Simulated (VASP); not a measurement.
# La2Pt6C in VASP: single point with PBEsol

Aim: the single point of La2Pt6C with PBEsol.

Everything below comes from runs of VASP 6.6.1. Logs are shortened: lines on timing, memory, paths and dates and some standing lists are left out, and cuts for length are marked.

**1. The cell of the first run**

The cell holds a slab with vacuum, 9 atoms: a = 4.373 Å, b = 5.381 Å, c = 23.660 Å, α = 90.00°, β = 90.00°, γ = 90.00°.

**2. Single point, PBEsol**

INCAR reads:

```
PREC = Accurate
ENCUT = 520
EDIFF = 1E-6
ISMEAR = 0
SIGMA = 0.1
LREAL = F
LASPH = T
NELM = 100
ALGO = Normal
ISIF = 2
LWAVE = F
LCHARG = F
LDIPOL = T
IDIPOL = 3
DIPOL = 0.5 0.5 0.473
GGA = PS
NBANDS = 53
```

KPOINTS reads:

```
Automatic mesh
0
Gamma
  7 6 1
```

POSCAR reads:

```
La2Pt6C
1.0
    4.3734319752      0.0000000000      0.0000000000
    0.0000000000      5.3808102183      0.0000000000
    0.0000000000      0.0000000000     23.6599183420
La Pt C
2 6 1
Direct
    0.0000000000      0.5000000000      0.3592573684
    0.0004604932      0.0140144441      0.5568983638
    0.5000000000      0.0000000000      0.3592573684
    0.0000000000      0.0000000000      0.4249087409
    0.5000698735      0.2110435425      0.4644775168
    0.5001307950      0.7092132273      0.4472256938
    0.0001650406      0.4834137518      0.4913072513
    0.5002139877      0.5473072564      0.5522405865
    0.5003836848      0.7857118270      0.6036550314
```

Potentials or basis: VASP PAW PBE potentials, release 64 (La, Pt, C).

Launch:

```
> cat potpaw_PBE.64/La/POTCAR potpaw_PBE.64/Pt/POTCAR potpaw_PBE.64/C/POTCAR > POTCAR
> mpirun -np 1 vasp_std > vasp.out
```

OUTCAR:

```text
PREC = Accurate
   ENCUT = 520
   EDIFF = 1E-6
   ISMEAR = 0
   LREAL = F
   LASPH = T
   NELM = 100
   ISIF = 2
   GGA = PS

 ion  position               nearest neighbor table
   1  0.000  0.500  0.359-   4 3.11   4 3.11   7 3.13   6 3.22   6 3.22   3 3.47   3 3.47   3 3.47
                             3 3.47
   2  0.000  0.014  0.557-   9 2.74   9 2.74   7 2.96   4 3.12   7 3.25   5 3.27   5 3.27   8 3.33
                             8 3.33
   3  0.500  0.000  0.359-   6 2.60   4 2.68   4 2.68   5 2.74   1 3.47   1 3.47   1 3.47   1 3.47

   4  0.000  0.000  0.425-   5 2.64   5 2.64   3 2.68   3 2.68   6 2.74   6 2.74   7 3.04   1 3.11
                             1 3.11   2 3.12   7 3.19
   5  0.500  0.211  0.464-   4 2.64   4 2.64   7 2.71   7 2.71   6 2.71   6 2.73   3 2.74   8 2.75
                             2 3.27   2 3.27
   6  0.500  0.709  0.447-   3 2.60   8 2.63   7 2.71   7 2.71   5 2.71   5 2.73   4 2.74   4 2.74
                             1 3.22   1 3.22
   7  0.000  0.483  0.491-   8 2.64   8 2.64   5 2.71   5 2.71   6 2.71   6 2.71   2 2.96   4 3.04
                             1 3.13   4 3.19   2 3.25
   8  0.500  0.547  0.552-   9 1.77   6 2.63   7 2.64   7 2.64   5 2.75   2 3.33   2 3.33
   9  0.500  0.786  0.604-   8 1.77   2 2.74   2 2.74

  LATTYP: Found a simple orthorhombic cell.
 ALAT       =     4.3734319752
 B/A-ratio  =     1.2303404395
 C/A-ratio  =     5.4099202814

  Lattice vectors:

 A1 = (   4.3734319752,   0.0000000000,   0.0000000000)
 A2 = (   0.0000000000,   5.3808102183,   0.0000000000)
 A3 = (   0.0000000000,   0.0000000000,  23.6599183420)

Analysis of symmetry for initial positions (statically):
=====================================================================
 Subroutine PRICEL returns:
 Original cell was already a primitive cell.

 Routine SETGRP: Setting up the symmetry group for a
 simple orthorhombic supercell.

 Subroutine GETGRP returns: Found  1 space group operations
 (whereof  1 operations were pure point group operations)
 out of a pool of  8 trial point group operations.

The static configuration has the point symmetry C_1 .

Analysis of symmetry for dynamics (positions and initial velocities):
=====================================================================
 Subroutine PRICEL returns:
 Original cell was already a primitive cell.

 Routine SETGRP: Setting up the symmetry group for a
 simple orthorhombic supercell.

 Subroutine GETGRP returns: Found  1 space group operations
 (whereof  1 operations were pure point group operations)
 out of a pool of  8 trial point group operations.

[... 127 lines left out ...]
   EFERMI_NEDOS =   21; number of points for ismear=-14 and -15
   IALGO  =     38    algorithm
   IMIX   =      4    mixing-type and parameters
     AMIX     =   0.40;   BMIX     =  1.00
     AMIX_MAG =   1.60;   BMIX_MAG =  1.00
  volume/ion in A,a.u.               =      61.86       417.48
  Fermi-wavevector in a.u.,A,eV,Ry     =   0.878375  1.659888 10.497471  0.771542
  Thomas-Fermi vector in A             =   1.998453
   LORBIT       =      0    0 simple, 1 ext, 2 COOP (PROOUT), +10 PAW based schemes
   GGA     = PS    functional components
   LHFCALC =     F    Hartree Fock is set to
   AEXX    =    0.0000 exact exchange contribution
   IVDW    =     0    specifies the selected vdW correction
   LEPSILON=     F    determine dielectric tensor
   LRPA    =     F    only Hartree local field effects (RPA)
 non-spin polarized calculation
 Gauss-broadening in eV      SIGMA  =   0.10
  energy-cutoff  :      520.00
  volume of cell :      556.78
 maximum number of plane-waves:     15044
 NGX is ok and might be reduce to    36
   NGX = 17   NGY = 21   NGZ = 87

 dipolmoment           0.000000      0.000000     -0.389988 electrons x Angstroem

 number of electron      85.9999997 magnetization

 dipolmoment           0.000000      0.000000      0.152457 electrons x Angstroem

 Free energy of the ion-electron system (eV)
  ---------------------------------------------------
  ext. energy  EPLUGINS =         0.00000000
  ---------------------------------------------------
  free energy    TOTEN  =       -62.48810310 eV

  energy without entropy =      -62.44411567  energy(sigma->0) =      -62.46610938

 E-fermi :   0.2112     XC(G=0):  -4.3907

 val. band max:        0.2072003885   @ k =   0.0000   0.0000   0.0000
 cond. band min:       0.2198507134   @ k =   0.1429   0.5000   0.0000
 fundamental gap:      0.0126503250
 Fermi energy:         0.2112306519

 k-point     1 :       0.0000    0.0000    0.0000
  band No.  band energies     occupation
      1     -32.8868      2.00000
      2     -32.4308      2.00000
      3     -16.7098      2.00000
      4     -16.5079      2.00000
      5     -16.4652      2.00000
      6     -16.2906      2.00000
[... 1221 lines left out ...]
     52       1.9279      0.00000
     53       1.9372      0.00000

------------------------ aborting loop because EDIFF is reached ----------------------------------------

 vacuum level on the upper side and lower side of the slab       (xc-potential included)         0.432        -0.688

  FORCE on cell =-STRESS in cart. coord.  units (eV):
  Direction    XX          YY          ZZ          XY          YZ          ZX
  --------------------------------------------------------------------------------------
  -------------------------------------------------------------------------------------
  Total       -5.2199704     -7.4835221     -0.8750269     -0.0053318     -0.1866902     -0.0104876
  in kB      -15.0208786    -21.5344277     -2.5179594     -0.0153427     -0.5372159     -0.0301788
  external PRESSURE =     -13.0244219 kB  Pullay stress =       0.0000000 kB

 VOLUME and BASIS-vectors are now :
 -----------------------------------------------------------------------------
  energy-cutoff  :      520.00
  volume of cell :      556.78
      direct lattice vectors                 reciprocal lattice vectors
     4.373431975  0.000000000  0.000000000     0.228653379  0.000000000  0.000000000
     0.000000000  5.380810218  0.000000000     0.000000000  0.185845618  0.000000000
     0.000000000  0.000000000 23.659918342     0.000000000  0.000000000  0.042265573

 POSITION                                       TOTAL-FORCE (eV/Angst)
 -----------------------------------------------------------------------------------
      0.00000      2.69041      8.50000         0.000471     -0.050071      1.273169
      0.00201      0.07541     13.17617        -0.002002     -0.007243     -0.013456
      2.18672      0.00000      8.50000        -0.000232      0.253512     -0.741660
      0.00000      0.00000     10.05331         0.004858     -0.191693     -0.494809
      2.18702      1.13559     10.98950         0.000685      0.013514      0.007830
      2.18729      3.81614     10.58132        -0.001813     -0.013474      0.003641
      0.00072      2.60116     11.62429        -0.001453      0.000481     -0.003868
      2.18765      2.94496     13.06597        -0.000760     -0.137164     -0.163089
      2.18839      4.22777     14.28243         0.000245      0.132138      0.132241
 -----------------------------------------------------------------------------------
    total drift:                               -0.000026     -0.000437     -0.000545

  FREE ENERGIE OF THE ION-ELECTRON SYSTEM (eV)
  ---------------------------------------------------
  free  energy   TOTEN  =       -62.4881031028 eV

  energy  without entropy=      -62.4441156660  energy(sigma->0) =      -62.46610938

 vacuum level on the upper side and lower side of the slab         4.627         3.513
```

OSZICAR:

```text
N       E                     dE             d eps       ncg     rms          rms(c)
DAV:   1     0.951191422832E+03    0.95119E+03   -0.31360E+04  2332   0.155E+03
DAV:   2     0.175097632411E+03   -0.77609E+03   -0.72120E+03  3221   0.367E+02
DAV:   3    -0.168919102082E+02   -0.19199E+03   -0.17876E+03  2988   0.196E+02
[... 24 lines left out ...]
DAV:  28    -0.624880873415E+02   -0.90996E-05   -0.58303E-07  1872   0.715E-03    0.741E-04
DAV:  29    -0.624880934797E+02   -0.61381E-05   -0.62053E-07  1864   0.379E-03    0.653E-04
DAV:  30    -0.624880984498E+02   -0.49702E-05   -0.31507E-07  1736   0.514E-03    0.362E-04
DAV:  31    -0.624881026831E+02   -0.42332E-05   -0.38867E-07  1824   0.290E-03    0.252E-04
DAV:  32    -0.624881031028E+02   -0.41969E-06   -0.96971E-08  1616   0.382E-03
   1 F= -.62488103E+02 E0= -.62466109E+02  d E =-.439874E-01
```

It took 60 min on 1 thread of AMD EPYC 7R13, shared host; peak memory 0.97 GiB.

Results:

```yaml
Free_energy: -62.4881 eV
Largest_force: 1.274 eV/Å
Band_gap_on_the_k_mesh: zero (bands 43 and 44 overlap by 0.49 eV)
```

Forces in eV/Å, atoms in the order of the input:
```
La   0.000 -0.050  1.273
La  -0.002 -0.007 -0.013
Pt   0.000  0.254 -0.742
Pt   0.005 -0.192 -0.495
Pt   0.001  0.014  0.008
Pt  -0.002 -0.013  0.004
Pt  -0.001  0.000 -0.004
Pt  -0.001 -0.137 -0.163
C    0.000  0.132  0.132
```

Levels at points of the mesh, in eV from the Fermi level:
```csv
k point,band 41,band 42,band 43,band 44,band 45,band 46
"(0.00, 0.00, 0.00)",-0.53,0.00,0.35,0.42,0.43,0.97
"(0.00, 0.50, 0.00)",-0.93,-0.73,-0.35,-0.14,0.25,0.56
```

Caveat: the PAW data sets were made with another functional, which shifts forces and pressure a little; spin-orbit coupling is left out, which moves the levels of the heavy elements.
